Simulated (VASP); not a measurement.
# HfCo3B2 in VASP: single point with r2SCAN

Aim: the single point of HfCo3B2 with r2SCAN.

All numbers are computed with VASP 6.6.1; they aren't measurements. Logs are shortened: lines on timing, memory, paths and dates and some standing lists are left out, and cuts for length are marked.

## 1. The cell of the first run

The typed cell holds 6 atoms: a = 4.994 Å, b = 4.994 Å, c = 3.125 Å, α = 90.00°, β = 90.00°, γ = 60.00°.

## 2. Single point, r2SCAN

File POSCAR:

```
HfCo3B2
1.0
    2.4970590000      4.3250310000      0.0000000000
   -2.4970590000      4.3250310000      0.0000000000
    0.0000000000      0.0000000000      3.1250460000
Hf Co B
1 3 2
Direct
    0.0000000000      0.0000000000      0.0000000000
    0.5000000000      0.5000000000      0.5000000000
    0.5000000000      0.0000000000      0.5000000000
    0.0000000000      0.5000000000      0.5000000000
    0.3333000000      0.3334000000      0.0000000000
    0.6666000000      0.6667000000      0.0000000000
```

File INCAR.step1:

```
PREC = Accurate ; ENCUT = 660
ISMEAR = 1 ; SIGMA = 0.015
LREAL = False ; LASPH = True
NELM = 120 ; NBANDS = 30
GGA = PE ; ALGO = Normal
EDIFF = 1E-5 ; LWAVE = True
LCHARG = False ; GGA_COMPAT = False
```

File INCAR.step2:

```
PREC = Accurate ; ENCUT = 660
EDIFF = 1E-6 ; ISMEAR = 1
SIGMA = 0.015 ; LREAL = False
LASPH = True ; NELM = 120
ALGO = Normal ; ISIF = 2
LWAVE = False ; LCHARG = False
METAGGA = R2SCAN ; LMIXTAU = True
NBANDS = 30 ; ISTART = 1
GGA_COMPAT = False
```

File KPOINTS:

```
regular mesh
0
Gamma
  6 6 8
```

Potentials or basis: VASP PAW PBE potentials, release 64 (Hf_pv, Co, B).

Launch:

```sh
$ cat potpaw_PBE.64/Hf_pv/POTCAR potpaw_PBE.64/Co/POTCAR potpaw_PBE.64/B/POTCAR > POTCAR
$ cp INCAR.step1 INCAR
$ mpirun -np 1 vasp_std > vasp.out
$ cp INCAR.step2 INCAR
$ mpirun -np 1 vasp_std > vasp.out
```

OUTCAR:

```text
PREC = Accurate
   ENCUT = 660
   EDIFF = 1E-6
   ISMEAR = 1
   LREAL = False
   LASPH = True
   NELM = 120
   ISIF = 2
   METAGGA = R2SCAN
   ISTART = 1

 ion  position               nearest neighbor table
   1  0.000  0.000  0.000-   6 2.88   5 2.88   6 2.88   5 2.88   6 2.88   5 2.88   3 2.95   4 2.95
                             4 2.95   3 2.95   4 2.95   3 2.95   4 2.95   3 2.95   2 2.95   2 2.95
   2  0.500  0.500  0.500-   5 2.13   6 2.13   5 2.13   6 2.13   3 2.50   4 2.50   3 2.50   4 2.50
                             1 2.95   1 2.95   1 2.95   1 2.95
   3  0.500  0.000  0.500-   6 2.13   6 2.13   5 2.13   5 2.13   2 2.50   2 2.50   4 2.50   4 2.50
                             1 2.95   1 2.95   1 2.95   1 2.95
   4  0.000  0.500  0.500-   5 2.13   5 2.13   6 2.13   6 2.13   2 2.50   2 2.50   3 2.50   3 2.50
                             1 2.95   1 2.95   1 2.95   1 2.95
   5  0.333  0.333  0.000-   2 2.13   2 2.13   4 2.13   4 2.13   3 2.13   3 2.13   1 2.88   1 2.88
                             1 2.88
   6  0.667  0.667  0.000-   2 2.13   2 2.13   3 2.13   3 2.13   4 2.13   4 2.13   1 2.88   1 2.88
                             1 2.88

  LATTYP: Found a hexagonal cell.
 ALAT       =     4.9941162182
 C/A-ratio  =     0.6257455501

  Lattice vectors:

 A1 = (   2.4970590000,  -4.3250310000,   0.0000000000)
 A2 = (   2.4970590000,   4.3250310000,   0.0000000000)
 A3 = (   0.0000000000,   0.0000000000,   3.1250460000)

Analysis of symmetry for initial positions (statically):
=====================================================================
 Subroutine PRICEL returns:
 Original cell was already a primitive cell.

 Routine SETGRP: Setting up the symmetry group for a
 hexagonal supercell.

 Subroutine GETGRP returns: Found  4 space group operations
 (whereof  4 operations were pure point group operations)
 out of a pool of 24 trial point group operations.

The static configuration has the point symmetry C_2v.

Analysis of symmetry for dynamics (positions and initial velocities):
=====================================================================
 Subroutine PRICEL returns:
 Original cell was already a primitive cell.

 Routine SETGRP: Setting up the symmetry group for a
 hexagonal supercell.

 Subroutine GETGRP returns: Found  4 space group operations
 (whereof  4 operations were pure point group operations)
 out of a pool of 24 trial point group operations.

The dynamic configuration has the point symmetry C_2v.

 Subroutine INISYM returns: Found  4 space group operations
 (whereof  4 operations are pure point group operations),
 and found     1 'primitive' translations

----------------------------------------------------------------------------------------

                                     Primitive cell

  volume of cell :      67.5001

  direct lattice vectors                    reciprocal lattice vectors
     2.497059000  4.325031000  0.000000000     0.200235557  0.115606108  0.000000000
    -2.497059000  4.325031000  0.000000000    -0.200235557  0.115606108  0.000000000
     0.000000000  0.000000000  3.125046000     0.000000000  0.000000000  0.319995290

  length of vectors
     4.994116218  4.994116218  3.125046000     0.231212133  0.231212133  0.319995290

  position of ions in fractional coordinates (direct lattice)
     0.000000000  0.000000000  0.000000000
     0.500000000  0.500000000  0.500000000
     0.500000000  0.000000000  0.500000000
     0.000000000  0.500000000  0.500000000
     0.333300000  0.333400000  0.000000000
     0.666600000  0.666700000  0.000000000

  ion indices of the primitive-cell ions
   primitive index   ion index
                 1           1
                 2           2
                 3           3
                 4           4
                 5           5
                 6           6

----------------------------------------------------------------------------------------

 KPOINTS: regular mesh

Automatic generation of k-mesh.
 Grid dimensions read from file:
 generate k-points for:    6    6    8

 Generating k-lattice:

  Cartesian coordinates                     Fractional coordinates (reciprocal lattice)
     0.033372593  0.019267685  0.000000000     0.166666667 -0.000000000  0.000000000
    -0.033372593  0.019267685  0.000000000    -0.000000000  0.166666667  0.000000000
     0.000000000  0.000000000  0.039999411     0.000000000  0.000000000  0.125000000

  Length of vectors
     0.038535356  0.038535356  0.039999411

  Shift w.r.t. Gamma in fractional coordinates (k-lattice)
     0.000000000  0.000000000  0.000000000

 Subroutine IBZKPT returns following result:
 ===========================================

 Found     65 irreducible k-points:

 Following reciprocal coordinates:
            Coordinates               Weight
  0.000000  0.000000  0.000000      1.000000
  0.166667 -0.000000  0.000000      4.000000
  0.166667  0.166667  0.000000      2.000000
  0.333333  0.000000  0.000000      4.000000
  0.333333  0.333333  0.000000      2.000000
  0.500000  0.000000  0.000000      2.000000
[... 16 lines left out ...]
  0.500000  0.166667  0.125000      8.000000
  0.333333  0.500000  0.125000      8.000000
 [... further k-points ...]
   k-points           NKPTS =     65   k-points in BZ     NKDIM =     65   number of bands    NBANDS=     30
   number of dos      NEDOS =    301   number of ions     NIONS =      6
   total plane-waves  NPLWV =  49392
   dimension x,y,z NGX =    42 NGY =   42 NGZ =   28
   dimension x,y,z NGXF=    84 NGYF=   84 NGZF=   56
   ions per type =               1   3   2
   NGX,Y,Z   is equivalent  to a cutoff of  13.98, 13.98, 14.90 a.u.
   NGXF,Y,Z  is equivalent  to a cutoff of  27.96, 27.96, 29.79 a.u.
 SYSTEM =  unknown system
   PREC   = accura    normal or accurate (medium, high low for compatibility)
   ISTART =      1    job   : 0-new  1-cont  2-samecut
   ICHARG =      0    charge: 1-file 2-atom 10-const
   ISPIN  =      1    spin polarized calculation?
   LNONCOLLINEAR =      F non collinear calculations
   LSORBIT =      F    spin-orbit coupling
   LASPH  =      T    aspherical Exc in radial PAW
   ENCUT  =  660.0 eV  48.51 Ry    6.96 a.u.  10.46 10.46  6.55*2*pi/ulx,y,z
   NELM   =    120;   NELMIN=  2; NELMDL=  0     # of ELM steps
   EDIFF  = 0.1E-05   stopping-criterion for ELM
   LREAL  =      F    real-space projection
[... 7 lines left out ...]
   TEBEG  =    0.0;   TEEND  =   0.0 temperature during run
   PSTRESS=    0.0 pullay stress
   NELECT =      43.0000    total number of electrons
   NUPDOWN=      -1.0000    fix difference up-down
   EMIN   =  10.00;   EMAX   =-10.00  energy-range for DOS
   EFERMI =   0.00;   METHOD = LEGACY
   ISMEAR =     1;   SIGMA  =   0.01  broadening in eV -4-tet -1-fermi 0-gaus
   EFERMI_NEDOS =   21; number of points for ismear=-14 and -15
   IALGO  =     38    algorithm
   IMIX   =      4    mixing-type and parameters
     AMIX     =   0.40;   BMIX     =  1.00
     AMIX_MAG =   1.60;   BMIX_MAG =  1.00
  volume/ion in A,a.u.               =      11.25        75.92
  Fermi-wavevector in a.u.,A,eV,Ry     =   1.408628  2.661920 26.997109  1.984231
  Thomas-Fermi vector in A             =   2.530766
   LORBIT       =      0    0 simple, 1 ext, 2 COOP (PROOUT), +10 PAW based schemes
   METAGGA = R2SCAN    functional components
   LHFCALC =     F    Hartree Fock is set to
   AEXX    =    0.0000 exact exchange contribution
   IVDW    =     0    specifies the selected vdW correction
   LEPSILON=     F    determine dielectric tensor
   LRPA    =     F    only Hartree local field effects (RPA)
 non-spin polarized calculation
 Methfessel and Paxton  Order N= 1 SIGMA  =   0.01
  energy-cutoff  :      660.00
  volume of cell :       67.50
 maximum number of plane-waves:      2629
 NGX is ok and might be reduce to    42
   NGX = 21   NGY = 21   NGZ = 13

 number of electron      43.0000000 magnetization

 Free energy of the ion-electron system (eV)
  ---------------------------------------------------
  ext. energy  EPLUGINS =         0.00000000
  ---------------------------------------------------
  free energy    TOTEN  =      -101.90860407 eV

  energy without entropy =     -101.90831676  energy(sigma->0) =     -101.90850830

 E-fermi :   7.8825     XC(G=0): -13.6588

 val. band max:        7.8788132280   @ k =   0.3333   0.5000   0.3750
 cond. band min:       7.9310400051   @ k =   0.0000   0.0000   0.3750
 fundamental gap:      0.0522267771
 Fermi energy:         7.8825383753

 k-point     1 :       0.0000    0.0000    0.0000
  band No.  band energies     occupation
      1     -24.4782      2.00000
      2     -24.4782      2.00000
      3     -24.2455      2.00000
      4      -3.7442      2.00000
      5       1.6336      2.00000
      6       2.0255      2.00000
[... 22 lines left out ...]
     29      13.8952      0.00000
     30      13.9383      0.00000

 k-point     2 :       0.1667   -0.0000    0.0000
  band No.  band energies     occupation
      1     -24.4804      2.00000
      2     -24.4789      2.00000
      3     -24.2456      2.00000
      4      -3.5172      2.00000
      5       0.5447      2.00000
      6       2.1296      2.00000
[... 22 lines left out ...]
     29      13.6713      0.00000
     30      13.7802      0.00000

 k-point     3 :       0.1667    0.1667    0.0000
  band No.  band energies     occupation
      1     -24.4804      2.00000
      2     -24.4788      2.00000
      3     -24.2456      2.00000
      4      -3.5172      2.00000
      5       0.5445      2.00000
      6       2.1299      2.00000
[... 22 lines left out ...]
     29      13.6713      0.00000
     30      13.7806      0.00000

 k-point     4 :       0.3333    0.0000    0.0000
  band No.  band energies     occupation
      1     -24.4848      2.00000
      2     -24.4802      2.00000
      3     -24.2459      2.00000
      4      -2.8861      2.00000
      5      -0.6299      2.00000
      6       2.3692      2.00000
[... 616 lines left out ...]
     29      13.1993      0.00000
     30      13.6071      0.00000

 k-point    23 :       0.5000    0.1667    0.1250
  band No.  band energies     occupation
      1     -24.4776      2.00000
      2     -24.4740      2.00000
      3     -24.3164      2.00000
      4      -2.1416      2.00000
      5      -1.0164      2.00000
      6       1.8147      2.00000
[... 22 lines left out ...]
     29      12.6970      0.00000
     30      13.1756      0.00000

 k-point    24 :       0.3333    0.5000    0.1250
  band No.  band energies     occupation
      1     -24.4777      2.00000
      2     -24.4740      2.00000
      3     -24.3164      2.00000
      4      -2.1415      2.00000
      5      -1.0168      2.00000
      6       1.8149      2.00000
[... 22 lines left out ...]
     29      12.6969      0.00000
     30      13.1755      0.00000

 [... further k-points ...]
[... 5 lines left out ...]
  --------------------------------------------------------------------------------------
  -------------------------------------------------------------------------------------
  Total      -10.5576591    -10.5591053    -10.5264010      0.0000000      0.0000000      0.0000000
  in kB     -250.5957945   -250.6301215   -249.8538555      0.0000000      0.0000000      0.0000000
  external PRESSURE =    -250.3599238 kB  Pullay stress =       0.0000000 kB

 VOLUME and BASIS-vectors are now :
 -----------------------------------------------------------------------------
  energy-cutoff  :      660.00
  volume of cell :       67.50
      direct lattice vectors                 reciprocal lattice vectors
     2.497059000  4.325031000  0.000000000     0.200235557  0.115606108  0.000000000
    -2.497059000  4.325031000  0.000000000    -0.200235557  0.115606108  0.000000000
     0.000000000  0.000000000  3.125046000     0.000000000  0.000000000  0.319995290

 POSITION                                       TOTAL-FORCE (eV/Angst)
 -----------------------------------------------------------------------------------
      0.00000      0.00000      0.00000        -0.000207      0.000000      0.000000
      0.00000      4.32503      1.56252        -0.000238      0.000000      0.000000
      1.24853      2.16252      1.56252        -0.000543      0.000177      0.000000
     -1.24853      2.16252      1.56252        -0.000543     -0.000177      0.000000
     -0.00025      2.88350      0.00000         0.000766     -0.000881      0.000000
     -0.00025      5.76656      0.00000         0.000766      0.000881      0.000000
 -----------------------------------------------------------------------------------
    total drift:                               -0.000001      0.000000     -0.000000

  FREE ENERGIE OF THE ION-ELECTRON SYSTEM (eV)
  ---------------------------------------------------
  free  energy   TOTEN  =      -101.9086040660 eV

  energy  without entropy=     -101.9083167550  energy(sigma->0) =     -101.90850830
```

Wall time 25 min (1 thread of Oxide Virtual Turin-like, shared host); peak memory 0.32 GiB.

Results:

- Free energy: -101.9086 eV
- Pressure: -25.0 GPa
- Band gap on the k mesh: zero (an odd number of electrons rules out a gap without spin polarisation)

Stress tensor (GPa, compression positive):
```
-25.06   0.00   0.00
  0.00 -25.06   0.00
  0.00   0.00 -24.99
```

Caveat: the cell stands under tension; the PAW data sets were made with another functional, which shifts forces and pressure a little; spin-orbit coupling is left out, which moves the levels of the heavy elements; the run has no spin polarisation. Spin polarisation is off, so any magnetic state and its effect on volume and gap are missing.

The gap in the log of VASP goes by the Fermi energy; the results here count the filled bands.